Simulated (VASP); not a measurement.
These are LDA (Ceperley-Alder, Perdew-Zunger), VASP's LDA PAW potentials (set 64) (plane waves; VASP) values and carry that method's errors.

Input for VASP

KPOINTS:
```
Regular mesh
0
Gamma
 7 7 7
0 0 0
```

INCAR:
```
# general
SYSTEM  =Be2C
PREC    =Accurate
ENCUT   =400
LREAL   =.FALSE.
LASPH   =.TRUE.

# electronic loop
EDIFF   =1E-8
NELM    =100
ALGO    =Normal

# smearing
ISMEAR  =-1
SIGMA   =0.05

# ions
IBRION  =8
NSW     =1
ISIF    =2

# output
LWAVE   =.FALSE.
LCHARG  =.FALSE.

# other
LEPSILON=.TRUE.
```

**POSCAR**
```
Be2C
1
    0.0000000000     2.1700000000     2.1700000000
    2.1700000000     0.0000000000     2.1700000000
    2.1700000000     2.1700000000     0.0000000000
Be C
2 1
Direct
  0.2500000000   0.2500000000   0.2500000000
  0.7500000000   0.7500000000   0.7500000000
  0.0000000000   0.0000000000   0.0000000000
```

POTCAR, in this order: Be C (LDA.64 set). Program: vasp_std.

The run wrote:

**OUTCAR**
```


 HEAD OF MICROSCOPIC STATIC DIELECTRIC TENSOR (INDEPENDENT PARTICLE, excluding Hartree and local field effects)
 ------------------------------------------------------
           7.438243     0.000000     0.000000
           0.000000     7.438243     0.000000
          -0.000000     0.000000     7.438243
 ------------------------------------------------------

 MACROSCOPIC STATIC DIELECTRIC TENSOR (including local field effects in DFT)
 ------------------------------------------------------
           7.102311    -0.000000     0.000000
          -0.000000     7.102311     0.000000
           0.000000    -0.000000     7.102311
 ------------------------------------------------------

 PIEZOELECTRIC TENSOR (including local field effects)  for field in x, y, z        (e  Angst)
          XX          YY          ZZ          XY          YZ          ZX
  --------------------------------------------------------------------------------
  x     0.00000     0.00000     0.00000     0.00000     0.00000     0.00000
  y     0.00000     0.00000     0.00000     0.00000     0.00000     0.00000
  z     0.00000     0.00000     0.00000     0.00000     0.00000     0.00000

 PIEZOELECTRIC TENSOR (including local field effects)  for field in x, y, z        (C/m^2)
          XX          YY          ZZ          XY          YZ          ZX
  --------------------------------------------------------------------------------
  x     0.00000     0.00000     0.00000     0.00000     0.00000     0.00000
  y     0.00000     0.00000     0.00000     0.00000     0.00000     0.00000
  z     0.00000     0.00000     0.00000     0.00000     0.00000     0.00000

 BORN EFFECTIVE CHARGES (including local field effects) (in |e|, cummulative output)
 ---------------------------------------------------------------------------------
 ion    1
    1     1.55394     0.00000     0.00000
    2     0.00000     1.55394     0.00000
    3     0.00000    -0.00000     1.55394
 ion    2
    1     1.55394     0.00000     0.00000
    2     0.00000     1.55394     0.00000
    3    -0.00000     0.00000     1.55394
 ion    3
    1    -3.10788    -0.00000     0.00000
    2     0.00000    -3.10788    -0.00000
    3    -0.00000    -0.00000    -3.10788

   1 f  =   20.376095 THz   128.026781 2PiTHz  679.673373 cm-1    84.268720 meV

   2 f  =   20.376095 THz   128.026781 2PiTHz  679.673373 cm-1    84.268720 meV

   3 f  =   20.376095 THz   128.026781 2PiTHz  679.673373 cm-1    84.268720 meV

   4 f  =   18.345069 THz   115.265469 2PiTHz  611.925637 cm-1    75.869075 meV

   5 f  =   18.345069 THz   115.265469 2PiTHz  611.925637 cm-1    75.869075 meV

   6 f  =   18.345069 THz   115.265469 2PiTHz  611.925637 cm-1    75.869075 meV

   7 f/i=    0.003080 THz     0.019353 2PiTHz    0.102743 cm-1     0.012739 meV

   8 f/i=    0.003080 THz     0.019353 2PiTHz    0.102743 cm-1     0.012739 meV

   9 f/i=    0.003080 THz     0.019353 2PiTHz    0.102743 cm-1     0.012739 meV

 MACROSCOPIC STATIC DIELECTRIC TENSOR IONIC CONTRIBUTION
 ------------------------------------------------------
           8.616030    -0.000000    -0.000000
          -0.000000     8.616030     0.000000
          -0.000000     0.000000     8.616030
 ------------------------------------------------------

 ELASTIC MODULI CONTR FROM IONIC RELAXATION (kBar)
 Direction    XX          YY          ZZ          XY          YZ          ZX
 --------------------------------------------------------------------------------
 XX          -0.0000      0.0000      0.0000     -0.0000      0.0000     -0.0000
 YY           0.0000     -0.0000     -0.0000     -0.0000     -0.0000      0.0000
 ZZ           0.0000     -0.0000     -0.0000      0.0000     -0.0000     -0.0000
 XY          -0.0000     -0.0000      0.0000    -64.2343     -0.0000     -0.0000
 YZ           0.0000     -0.0000     -0.0000     -0.0000    -64.2343      0.0000
 ZX          -0.0000      0.0000     -0.0000     -0.0000      0.0000    -64.2343
 --------------------------------------------------------------------------------

 PIEZOELECTRIC TENSOR IONIC CONTR  for field in x, y, z        (C/m^2)
          XX          YY          ZZ          XY          YZ          ZX
  --------------------------------------------------------------------------------
  x    -0.00000    -0.00000    -0.00000     0.00000     0.00000     0.00000
  y    -0.00000     0.00000     0.00000    -0.00000     0.00000    -0.00000
  z     0.00000     0.00000     0.00000     0.00000    -0.00000     0.00000
```
(Selected blocks of OUTCAR.)

OUTCAR:
```
 val. band max:        7.4628630341   @ k =   0.0000   0.0000   0.0000

 cond. band min:       8.8619155224   @ k =   0.4286   0.4286   0.0000


 Fermi energy:         8.1449946319

 k-point     1 :       0.0000    0.0000    0.0000
  band No.  band energies     occupation
      1      -7.3583      2.00000
      2       7.4629      2.00000
      3       7.4629      2.00000
      4       7.4629      2.00000
      5      11.4691      0.00000
      6      11.4691      0.00000
      7      11.4691      0.00000
      8      14.2382      0.00000

 k-point     2 :       0.1429    0.0000    0.0000
  band No.  band energies     occupation
      1      -7.0377      2.00000
      2       5.1869      2.00000
      3       6.9080      2.00000
      4       6.9080      2.00000
      5      12.2531      0.00000
      6      12.2531      0.00000
      7      12.7798      0.00000
      8      14.9321      0.00000

 k-point     3 :       0.2857    0.0000    0.0000
  band No.  band energies     occupation
      1      -6.1074      2.00000
      2       1.8836      2.00000
      3       6.1185      2.00000
      4       6.1185      2.00000
      5      12.8272      0.00000
      6      12.8272      0.00000
      7      13.8222      0.00000
      8      16.2519      0.00000

 k-point     4 :       0.4286    0.0000    0.0000
  band No.  band energies     occupation
      1      -4.8281      2.00000
      2      -0.7012      2.00000
      3       5.6837      2.00000
      4       5.6837      2.00000
      5      12.4509      0.00000
      6      12.4509      0.00000
      7      14.4118      0.00000
      8      17.0297      0.00000

 k-point     5 :       0.1429    0.1429    0.0000
  band No.  band energies     occupation
      1      -6.9327      2.00000
      2       5.8728      2.00000
      3       5.8728      2.00000
      4       6.1966      2.00000
      5      11.7749      0.00000
      6      13.4583      0.00000
      7      13.4583      0.00000
...
```

At this cut-off the stress carries a Pulay error, which pulls relaxed volumes low.

The structure is a typed Be2C crystal (Fm-3m). The cell was not relaxed at this level. The run is one of a series of settings (EDIFF = 1E-8, GGA removed, IBRION = 8, LEPSILON = .TRUE., NSW = 1, POTCAR Be C (LDA.64 set) against the base run), some of them coarse on purpose.
